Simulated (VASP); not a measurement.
```yaml
crystal:
  lattice:
    - [2.15044, -3.72467, 0.00000]
    - [2.15044, 3.72467, 0.00000]
    - [0.00000, 0.00000, 7.01297]
  atoms:
    - { symbol: Cd, position: [0.66667, 0.33333, 0.49997] }
    - { symbol: Cd, position: [0.33333, 0.66667, 0.99997] }
    - { symbol: Se, position: [0.66667, 0.33333, 0.87603] }
    - { symbol: Se, position: [0.33333, 0.66667, 0.37603] }
```

The numbers are results of PBEsol GGA, VASP's PBE PAW potentials (set 64) (plane waves; VASP 6.6.1), not measurements. Run with 480 eV cut-off, 12×12×6 Γ-centred mesh, Gaussian smearing of 0.050 eV, potentials Cd Se.

Each row applies one change to this cell, which was relaxed at other settings and keeps the small stress of the first row; at a fixed cut-off the stress holds a Pulay part, so it need not integrate to ΔE exactly. Stress is in GPa, positive when the cell is compressed; gaps are those on the k-mesh, and 0.00 means metallic.

| change | ΔE (meV/atom) | σxx | σyy | σzz | largest shear component, with its sign (GPa) | gap (eV) |
|---|---|---|---|---|---|---|
| none | 0.0 | 0.40 | 0.40 | 0.42 | 0.00 | 0.55 |
| uniaxial strain of +0.5 % along z with the ions relaxed | -0.2 | 0.20 | 0.20 | 0.02 | 0.00 | 0.53 |
| uniaxial strain of -0.5 % along z with the ions relaxed | 0.6 | 0.59 | 0.59 | 0.87 | 0.00 | 0.56 |
| uniaxial strain of +1.0 % along z with the ions relaxed | -0.1 | 0.01 | 0.01 | -0.40 | 0.00 | 0.51 |
| uniaxial strain of -1.0 % along z with the ions relaxed | 1.6 | 0.79 | 0.79 | 1.30 | 0.00 | 0.58 |
| uniaxial strain of +1.5 % along z with the ions relaxed | 0.4 | -0.16 | -0.16 | -0.81 | 0.00 | 0.49 |
| uniaxial strain of -1.5 % along z with the ions relaxed | 2.9 | 1.02 | 1.02 | 1.71 | 0.00 | 0.59 |
| uniaxial strain of +2.0 % along z with the ions relaxed | 1.2 | -0.34 | -0.34 | -1.20 | 0.00 | 0.47 |
| uniaxial strain of -2.0 % along z with the ions relaxed | 4.6 | 1.24 | 1.24 | 2.14 | 0.00 | 0.60 |
| uniaxial strain of +2.5 % along z with the ions relaxed | 2.4 | -0.49 | -0.49 | -1.62 | 0.00 | 0.45 |
| uniaxial strain of -2.5 % along z with the ions relaxed | 6.7 | 1.48 | 1.48 | 2.56 | 0.00 | 0.60 |
| uniaxial strain of +3.0 % along z with the ions relaxed | 4.0 | -0.67 | -0.67 | -1.99 | 0.00 | 0.43 |
| uniaxial strain of -3.0 % along z with the ions relaxed | 9.2 | 1.72 | 1.72 | 2.99 | 0.00 | 0.60 |

Failed runs are left out, and for metals the shear rows, which the mesh's noise covers.

The compound is CdSe in the wurtzite structure.
